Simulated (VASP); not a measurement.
Band gaps of MgSe (rock salt) from VASP (PAW), without and with spin-orbit coupling. Semilocal levels are at their own relaxed cell, hybrids and mBJ at PBE's; 0.00 means no gap at that level.

The cell of the LDA run:

```cif
data_Mg4Se4
_chemical_formula_sum 'Mg4 Se4'
_space_group_name_H-M_alt 'Fm-3m'
_space_group_IT_number 225
_space_group_name_Hall '-F 4 2 3'
_cell_length_a 5.38321
_cell_length_b 5.38321
_cell_length_c 5.38321
_cell_angle_alpha 90.000
_cell_angle_beta 90.000
_cell_angle_gamma 90.000
loop_
_atom_site_label
_atom_site_type_symbol
_atom_site_symmetry_multiplicity
_atom_site_Wyckoff_symbol
_atom_site_fract_x
_atom_site_fract_y
_atom_site_fract_z
_atom_site_occupancy
Mg1 Mg 4 a 0.00000 0.00000 0.00000 1
Se1 Se 4 b 0.50000 0.50000 0.50000 1
```
(The calculation used a cell of 2 atoms; values per cell refer to that cell.)

```tsv
level	gap without SOC (eV)	gap with SOC (eV)	shift (eV)
LDA	1.71	___	___
r2SCAN	2.45	___	___
```

What belongs in the gaps?

- LDA, gap with SOC (eV): 1.57
- LDA, shift (eV): -0.14
- r2SCAN, gap with SOC (eV): 2.31
- r2SCAN, shift (eV): -0.14

Only levels that ran to the end are used. Left out are those held back, those with too coarse a band path, GW runs whose mesh misses a band edge, hybrids' fits of cells that aren't cubic and levels without matching references; a question may draw on a part of the rest.

The compound is MgSe in the rock salt structure.
